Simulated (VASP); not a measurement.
Cost and result of VASP (PAW) for the band gap of BaZrO₃ (cubic perovskite). Gaps are without spin-orbit coupling. Each level names its cell: its own relaxed one, PBE's, or the starting one. A gap is the smallest over the k-mesh and a band path; hybrids may have named points in place of the path, and GW has the mesh alone. The cost counts the self-consistent run with its band path or extra points (for GW, with the PBE run and the diagonalisation ahead of it), each on the mesh and cut-off of its row, so the ratios hold those differences too. With PBEsol it took about 60 core-seconds. The timings are rough (shared machines, no repeats); factors under 2 mean little.

Unless said otherwise, spin-orbit coupling is left out, though it shifts the bands of the heavy elements here.

| level | k-mesh | cut-off (eV) | band gap (eV) | cost over PBEsol |
|---|---|---|---|---|
| PBEsol (starting cell) | 6×6×6 | 520 | 3.11 | reference |
| SCAN (own cell) | 6×6×6 | 520 | 3.66 | about 4 times |
| r2SCAN (own cell) | 6×6×6 | 520 | ? | about 4 times |

### Question
Fill in the missing entries.

### Answer

- r2SCAN (own cell), band gap (eV): 3.66

Left out are levels that failed, ran on another kind of processor or have no fit band path; at most nine are shown.

The compound is BaZrO3 in the cubic perovskite structure. The cell was not relaxed for the PBEsol row; SCAN and r2SCAN each used their own relaxed cell.
